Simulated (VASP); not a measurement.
These are modified Becke-Johnson potential (mBJ), VASP's LDA PAW potentials (set 64) (plane waves; VASP) values and carry that method's errors.

The input files of a VASP run:

**POSCAR**
```
Si
1
    3.8285099883     0.0000000000     0.0000000000
    0.0000000000     3.8285099883     0.0000000000
    0.0000000000     0.0000000000     5.3874427743
Si
4
Direct
  0.0000000000   0.0000000000   0.0000000000
  0.5000000000   0.0000000000   0.2500000000
  0.5000000000   0.5000000000   0.5000000000
  0.0000000000   0.5000000000   0.7500000000
```

File KPOINTS_OPT:
```
k-points along high-symmetry lines
15
Line-mode
Reciprocal
  0.000000   0.000000   0.000000 ! GAMMA
  0.500000   0.500000   0.000000 ! S

  0.000000   0.000000   0.000000 ! GAMMA
  0.000000   0.000000   0.500000 ! Z

  0.000000   0.000000   0.000000 ! GAMMA
  0.500000   0.000000   0.000000 ! X

  0.000000   0.000000   0.000000 ! GAMMA
  0.000000   0.500000   0.000000 ! Y

  0.000000   0.000000   0.000000 ! GAMMA
  0.500000   0.000000   0.500000 ! U

  0.000000   0.000000   0.000000 ! GAMMA
  0.000000   0.500000   0.500000 ! T

  0.500000   0.500000   0.000000 ! S
  0.500000   0.500000   0.500000 ! R

  0.000000   0.000000   0.500000 ! Z
  0.500000   0.500000   0.500000 ! R
```

KPOINTS:
```
Automatic mesh
0
Gamma
 6 6 4
```

**INCAR**
```
ISMEAR = 0   # Gaussian
LCHARG = .FALSE.
LORBIT = 11   # lm-projected
NELM = 200   # most electronic steps
LWAVE = .FALSE.
METAGGA = MBJ
ALGO = Normal   # blocked Davidson
SIGMA = 0.05   # width (eV)
SYSTEM = Si
LREAL = .FALSE.   # projection in real space or not
LMIXTAU = .TRUE.
ENCUT = 400
PREC = Accurate
LASPH = .TRUE.
EDIFF = 1E-6   # SCF stop (eV)
ISIF = 0
```

POTCAR, in this order: Si (LDA.64 set). Program: vasp_std. Read from the step before: WAVECAR.

Output

### OSZICAR
```
       N       E                     dE             d eps       ncg     rms          rms(c)
DAV:   1    -0.295485371680E+02   -0.29549E+02   -0.38974E+00   720   0.203E+01    0.360E+00
DAV:   2    -0.294236906999E+02    0.12485E+00   -0.56869E-01   736   0.639E+00    0.237E+00
DAV:   3    -0.289549767569E+02    0.46871E+00   -0.36776E-02   864   0.157E+00    0.118E+00
DAV:   4    -0.284323012464E+02    0.52268E+00   -0.79503E-02   732   0.198E+00    0.227E-01
DAV:   5    -0.284150040583E+02    0.17297E-01   -0.20212E-02   732   0.104E+00    0.284E-01
DAV:   6    -0.282805437318E+02    0.13446E+00   -0.12937E-02   736   0.821E-01    0.149E-01
DAV:   7    -0.283189693963E+02   -0.38426E-01   -0.21885E-02   732   0.105E+00    0.133E-01
DAV:   8    -0.282562748263E+02    0.62695E-01   -0.16356E-03   760   0.316E-01    0.231E-02
DAV:   9    -0.282635135278E+02   -0.72387E-02   -0.44071E-04   796   0.170E-01    0.159E-02
DAV:  10    -0.282556788628E+02    0.78347E-02   -0.33897E-05   796   0.411E-02    0.823E-03
DAV:  11    -0.282588430310E+02   -0.31642E-02   -0.30690E-05   792   0.393E-02    0.333E-03
DAV:  12    -0.282573048753E+02    0.15382E-02   -0.20030E-06   608   0.143E-02    0.187E-03
DAV:  13    -0.282579787957E+02   -0.67392E-03   -0.55271E-07   448   0.632E-03    0.708E-04
DAV:  14    -0.282577720635E+02    0.20673E-03   -0.26172E-07   432   0.479E-03    0.874E-04
DAV:  15    -0.282577652198E+02    0.68438E-05   -0.58931E-08   408   0.231E-03    0.845E-04
DAV:  16    -0.282579776091E+02   -0.21239E-03   -0.12961E-08   392   0.111E-03    0.337E-04
DAV:  17    -0.282580975028E+02   -0.11989E-03   -0.12171E-08   396   0.104E-03    0.249E-04
DAV:  18    -0.282582078556E+02   -0.11035E-03   -0.23702E-09   388   0.455E-04    0.356E-05
DAV:  19    -0.282582373430E+02   -0.29487E-04   -0.13050E-09   396   0.314E-04    0.174E-05
DAV:  20    -0.282582913692E+02   -0.54026E-04   -0.47380E-10   396   0.215E-04    0.103E-04
DAV:  21    -0.282582490375E+02    0.42332E-04   -0.33919E-10   396   0.147E-04    0.109E-05
DAV:  22    -0.282582462240E+02    0.28135E-05   -0.11374E-10   396   0.810E-05    0.527E-06
DAV:  23    -0.282582417529E+02    0.44711E-05   -0.76824E-12   392   0.256E-05    0.779E-06
DAV:  24    -0.282582391312E+02    0.26217E-05   -0.30596E-12   396   0.168E-05    0.981E-06
DAV:  25    -0.282582376814E+02    0.14498E-05   -0.57627E-12   388   0.205E-05    0.936E-06
DAV:  26    -0.282582422149E+02   -0.45335E-05    0.78689E-13   388   0.116E-05    0.187E-06
DAV:  27    -0.282582420997E+02    0.11528E-06    0.15993E-12   376   0.748E-06
   1 F= -.28258242E+02 E0= -.28258242E+02  d E =-.109580E-14
       N       E                     dE             ncg
       N       E                     dE             ncg
       N       E                     dE             ncg
       N       E                     dE             ncg
```

### OUTCAR
```
------------------------ aborting loop because EDIFF is reached ----------------------------------------
  volume of cell :       78.97
      direct lattice vectors                 reciprocal lattice vectors
     3.828509988  0.000000000  0.000000000     0.261198222  0.000000000  0.000000000
     0.000000000  3.828509988  0.000000000     0.000000000  0.261198222  0.000000000
     0.000000000  0.000000000  5.387442774     0.000000000  0.000000000  0.185616821
 POSITION                                       TOTAL-FORCE (eV/Angst)
 -----------------------------------------------------------------------------------
      0.00000      0.00000      0.00000        -0.000000      0.000000      0.000000
      1.91425      0.00000      1.34686         0.000000      0.000000      0.000000
      1.91425      1.91425      2.69372        -0.000000     -0.000000     -0.000000
      0.00000      1.91425      4.04058         0.000000     -0.000000      0.000000
 -----------------------------------------------------------------------------------
    total drift:                               -0.000000      0.000000      0.000000
  FREE ENERGIE OF THE ION-ELECTRON SYSTEM (eV)
  ---------------------------------------------------
  free  energy   TOTEN  =       -28.2582420997 eV

  energy  without entropy=      -28.2582420997  energy(sigma->0) =      -28.25824210

     CMBJ =    1.0000

     CMBJA=   -0.0120

     CMBJB=    1.0230

     CMBJE=    0.5000

    CMBJ =    1.1331

 total charge

# of ion       s       p       d       tot
------------------------------------------
    1        0.674   0.942   0.000   1.616
    2        0.674   0.942   0.000   1.616
    3        0.674   0.942   0.000   1.616
    4        0.674   0.942   0.000   1.616
--------------------------------------------------
tot          2.698   3.768   0.000   6.465
```
(Selected blocks of OUTCAR.)

### OUTCAR
```
 val. band max:        5.6257646126   @ k =   0.0000   0.0000   0.0000

 cond. band min:       6.8472916882   @ k =   0.0000   0.0000   0.2500


 Fermi energy:         5.8802721323

 k-point     1 :       0.0000    0.0000    0.0000
  band No.  band energies     occupation
      1      -6.2558      2.00000
      2      -2.0680      2.00000
      3      -2.0680      2.00000
      4       2.8220      2.00000
      5       2.8220      2.00000
      6       5.5850      2.00000
      7       5.5850      2.00000
      8       5.6258      2.00000
      9       6.9652      0.00000
     10       6.9652      0.00000
     11       8.8047      0.00000
     12       8.8203      0.00000

 k-point     2 :       0.1667    0.0000    0.0000
  band No.  band energies     occupation
      1      -6.0133      2.00000
      2      -2.2235      2.00000
      3      -1.8038      2.00000
      4       1.9309      2.00000
      5       3.0126      2.00000
      6       4.1377      2.00000
      7       4.8575      2.00000
      8       5.4685      2.00000
      9       7.1895      0.00000
     10       8.7309      0.00000
     11       9.0794      0.00000
     12       9.1451      0.00000

 k-point     3 :       0.3333    0.0000    0.0000
  band No.  band energies     occupation
      1      -5.3043      2.00000
      2      -2.9836      2.00000
      3      -1.0155      2.00000
      4       1.4134      2.00000
      5       2.0451      2.00000
      6       3.3836      2.00000
      7       3.5504      2.00000
      8       5.0400      2.00000
      9       7.8289      0.00000
     10       9.3494      0.00000
     11       9.8543      0.00000
     12       9.9816      0.00000

 k-point     4 :       0.5000    0.0000    0.0000
  band No.  band energies     occupation
      1      -4.2083      2.00000
      2      -4.2083      2.00000
      3       0.2809      2.00000
      4       0.2809      2.00000
      5       2.0712      2.00000
      6       2.0712      2.00000
...
```

mBJ is a potential without an energy functional, so only the levels count.

The compound is Si in the diamond structure. This bulk cell, without vacuum, stands for a film at a nominal in-plane strain of zero, but it is not exactly cubic: c/a is 1.407 rather than √2. This slight tetragonal distortion splits the top of the valence band at Γ (5.5850 and 5.6258 eV), which is threefold degenerate in cubic Si without spin-orbit coupling.
